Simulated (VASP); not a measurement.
Output of a VASP run:

File OSZICAR:
```
       N       E                     dE             d eps       ncg     rms          rms(c)
DAV:   1     0.356736315557E+02    0.35674E+02   -0.55462E+03   400   0.117E+03
DAV:   2    -0.534465062539E+01   -0.41018E+02   -0.39718E+02   512   0.184E+02
DAV:   3    -0.110881914450E+02   -0.57435E+01   -0.57274E+01   684   0.538E+01
DAV:   4    -0.113112802467E+02   -0.22309E+00   -0.22292E+00   588   0.120E+01
DAV:   5    -0.113147533540E+02   -0.34731E-02   -0.34727E-02   584   0.146E+00    0.274E+00
DAV:   6    -0.111880981159E+02    0.12666E+00   -0.10000E-01   438   0.150E+00    0.157E+00
DAV:   7    -0.111451798959E+02    0.42918E-01   -0.47369E-02   556   0.108E+00    0.101E+00
DAV:   8    -0.111302971397E+02    0.14883E-01   -0.15763E-02   516   0.674E-01    0.700E-01
DAV:   9    -0.111256159197E+02    0.46812E-02   -0.73906E-03   564   0.444E-01    0.515E-01
DAV:  10    -0.111249448682E+02    0.67105E-03   -0.33025E-03   514   0.317E-01    0.389E-01
DAV:  11    -0.111257513272E+02   -0.80646E-03   -0.18941E-03   540   0.236E-01    0.301E-01
DAV:  12    -0.111269766430E+02   -0.12253E-02   -0.94303E-04   546   0.177E-01    0.235E-01
DAV:  13    -0.111281897262E+02   -0.12131E-02   -0.56289E-04   502   0.135E-01    0.186E-01
DAV:  14    -0.111292480447E+02   -0.10583E-02   -0.33590E-04   516   0.107E-01    0.149E-01
DAV:  15    -0.111301116856E+02   -0.86364E-03   -0.20935E-04   498   0.831E-02    0.120E-01
DAV:  16    -0.111307919851E+02   -0.68030E-03   -0.13771E-04   472   0.671E-02    0.974E-02
DAV:  17    -0.111313163210E+02   -0.52434E-03   -0.96365E-05   474   0.549E-02    0.796E-02
DAV:  18    -0.111317141297E+02   -0.39781E-03   -0.66447E-05   462   0.455E-02    0.654E-02
DAV:  19    -0.111320121524E+02   -0.29802E-03   -0.47984E-05   468   0.379E-02    0.539E-02
DAV:  20    -0.111322333895E+02   -0.22124E-03   -0.34562E-05   462   0.319E-02    0.446E-02
DAV:  21    -0.111323963647E+02   -0.16298E-03   -0.25425E-05   464   0.269E-02    0.371E-02
DAV:  22    -0.111325156598E+02   -0.11930E-03   -0.18480E-05   456   0.227E-02    0.308E-02
DAV:  23    -0.111326025007E+02   -0.86841E-04   -0.13548E-05   464   0.192E-02    0.257E-02
DAV:  24    -0.111326654191E+02   -0.62918E-04   -0.98044E-06   430   0.162E-02    0.215E-02
DAV:  25    -0.111327108435E+02   -0.45424E-04   -0.71854E-06   458   0.138E-02    0.180E-02
DAV:  26    -0.111327435281E+02   -0.32685E-04   -0.51915E-06   426   0.117E-02    0.150E-02
DAV:  27    -0.111327669817E+02   -0.23454E-04   -0.37707E-06   458   0.996E-03    0.126E-02
DAV:  28    -0.111327837675E+02   -0.16786E-04   -0.27120E-06   416   0.846E-03    0.106E-02
DAV:  29    -0.111327957579E+02   -0.11990E-04   -0.19594E-06   450   0.718E-03    0.885E-03
DAV:  30    -0.111328043048E+02   -0.85470E-05   -0.14007E-06   404   0.607E-03    0.742E-03
DAV:  31    -0.111328103888E+02   -0.60840E-05   -0.10074E-06   442   0.515E-03    0.623E-03
DAV:  32    -0.111328147128E+02   -0.43240E-05   -0.71770E-07   394   0.435E-03    0.523E-03
DAV:  33    -0.111328177826E+02   -0.30698E-05   -0.51344E-07   422   0.368E-03    0.440E-03
DAV:  34    -0.111328199590E+02   -0.21764E-05   -0.36569E-07   378   0.310E-03    0.369E-03
DAV:  35    -0.111328215009E+02   -0.15419E-05   -0.26023E-07   370   0.262E-03    0.310E-03
DAV:  36    -0.111328225923E+02   -0.10914E-05   -0.18664E-07   364   0.221E-03    0.261E-03
DAV:  37    -0.111328233636E+02   -0.77128E-06   -0.13073E-07   332   0.186E-03
   1 F= -.11132823E+02 E0= -.11132823E+02  d E =-.538098E-14
```

### OUTCAR
```
------------------------ aborting loop because EDIFF is reached ----------------------------------------
  FORCE on cell =-STRESS in cart. coord.  units (eV):
  Direction    XX          YY          ZZ          XY          YZ          ZX
  --------------------------------------------------------------------------------------
  Total        0.0334138      0.0334138      0.0334138      0.0000000     -0.0000000      0.0000000
  in kB        0.9913865      0.9913865      0.9913865      0.0000000     -0.0000000      0.0000000
  external PRESSURE =       0.9913865 kB  Pullay stress =       0.0000000 kB
  volume of cell :       54.00
      direct lattice vectors                 reciprocal lattice vectors
     0.000000000  3.000000000  3.000000000    -0.166666667  0.166666667  0.166666667
     3.000000000  0.000000000  3.000000000     0.166666667 -0.166666667  0.166666667
     3.000000000  3.000000000  0.000000000     0.166666667  0.166666667 -0.166666667
 POSITION                                       TOTAL-FORCE (eV/Angst)
 -----------------------------------------------------------------------------------
      1.50000      1.50000      1.50000        -0.000000      0.000000      0.000000
      4.50000      4.50000      4.50000         0.000000     -0.000000     -0.000000
      0.00000      0.00000      0.00000        -0.000000     -0.000000      0.000000
 -----------------------------------------------------------------------------------
    total drift:                                0.000000     -0.000000      0.000000
  FREE ENERGIE OF THE ION-ELECTRON SYSTEM (eV)
  ---------------------------------------------------
  free  energy   TOTEN  =       -11.1328233636 eV

  energy  without entropy=      -11.1328233636  energy(sigma->0) =      -11.13282336
```
(Selected blocks of OUTCAR.)

**POSCAR**
```
Li2Se
1
    0.0000000000     3.0000000000     3.0000000000
    3.0000000000     0.0000000000     3.0000000000
    3.0000000000     3.0000000000     0.0000000000
Li Se
2 1
Direct
  0.2500000000   0.2500000000   0.2500000000
  0.7500000000   0.7500000000   0.7500000000
  0.0000000000   0.0000000000   0.0000000000
```

Problem. Reconstruct the remaining input files.

Solution. This is not unique; one that fits is the input of the run itself, PBE GGA, plane waves, VASP's PBE PAW potentials (set 64).

**INCAR**
```
SYSTEM = Li2Se
PREC = Accurate
ENCUT = 520
EDIFF = 1E-6
NELM = 100
ALGO = Normal
LREAL = .FALSE.
LASPH = .TRUE.
ISMEAR = 0
SIGMA = 0.05
GGA = PE
LMAXMIX = 4
LWAVE = .FALSE.
LCHARG = .FALSE.
ISIF = 2
AMIX = 0.6
BMIX = 3.0
IMIX = 1
```

File KPOINTS:
```
Automatic mesh
0
Gamma
7 7 7
0 0 0
```

POTCAR, in this order: Li_sv Se (PBE.64 set). Program: vasp_std.

The compound is Li2Se in the antifluorite structure. The cell was not relaxed at this level. The run is one of a series of settings (AMIX = 0.6, BMIX = 3.0, IMIX = 1 against the base run), some of them coarse on purpose.
